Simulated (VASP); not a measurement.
Input:

```
CELL_PARAMETERS angstrom
      1.85029    -3.19157     0.00000
      1.85029     3.19157     0.00000
      0.00000     0.00000     6.08535
ATOMIC_POSITIONS crystal
  Zr 0.00000 0.00000 0.00000
  Se 0.33333 0.66667 0.25500
  Se 0.68057 0.34724 0.74500
```

Calculation: PBE GGA, VASP's PBE PAW potentials (set 64) (plane waves; VASP 6.6.1). Run with 400 eV cut-off, 6×6×4 Γ-centred mesh, Gaussian smearing of 0.050 eV, potentials Zr_sv Se.

Question: Give the stress tensor in GPa (positive for a compressed cell).

Answer: 
```
 7.42   0.55   1.23
 0.55   7.89  -0.09
 1.23  -0.09   7.35
```
The pressure is its mean diagonal, 7.55 GPa.

The compound is ZrSe2 in the 1T layered structure. The cell was not relaxed at this level, atoms are displaced from their ideal sites.
